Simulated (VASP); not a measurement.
A cell of PtSe$_{2}$ (1T layered) near equilibrium:

```xyz
3
Lattice="1.8799 -3.2560 0.0000 1.8799 3.2560 0.0000 0.0000 0.0000 6.0609" Properties=species:S:1:pos:R:3 pbc="T T T"
Pt     0.0000     0.0000     0.0000
Se     1.8799     1.0853     1.3022
Se     1.8799    -1.0853     4.7586
```

All values below come from PBE GGA, VASP's PBE PAW potentials (set 64) (plane waves; VASP).

The cell was relaxed without a dispersion term, which leaves the layers much too far apart (c = 6.06 Å). The gaps below belong to this stretched stacking: real bulk PtSe$_{2}$ is a semimetal. Unless said otherwise, spin-orbit coupling is left out, though it shifts the bands of the heavy elements here.

```
run               ΔE (meV/atom)    σxx    σyy   σzz  largest shear component, with its sign (GPa)  largest force (eV/Å)  gap (eV)
----------------  -------------  -----  -----  ----  --------------------------------------------  --------------------  --------
as it is                    0.0  -0.08  -0.08  0.07                                          0.00                 0.011      0.93
after one change           96.3   2.73   1.45  1.57                                          1.45                 2.924      0.90
```
Stress is in GPa, positive when the cell is compressed; gaps are those on the k-mesh, and 0.00 means metallic.

**Question.** What was changed between the two runs?
A) biaxial strain of -1.0 % in the xy plane with the ions relaxed
B) atom 1 (Pt) moved by 0.200 Å along x
C) uniaxial strain of -2.0 % along z with the ions relaxed
D) atom 2 (Se) moved by 0.025 Å along x

**Answer.** B, atom 1 (Pt) moved by 0.200 Å along x

The compound is PtSe2 in the 1T layered structure.
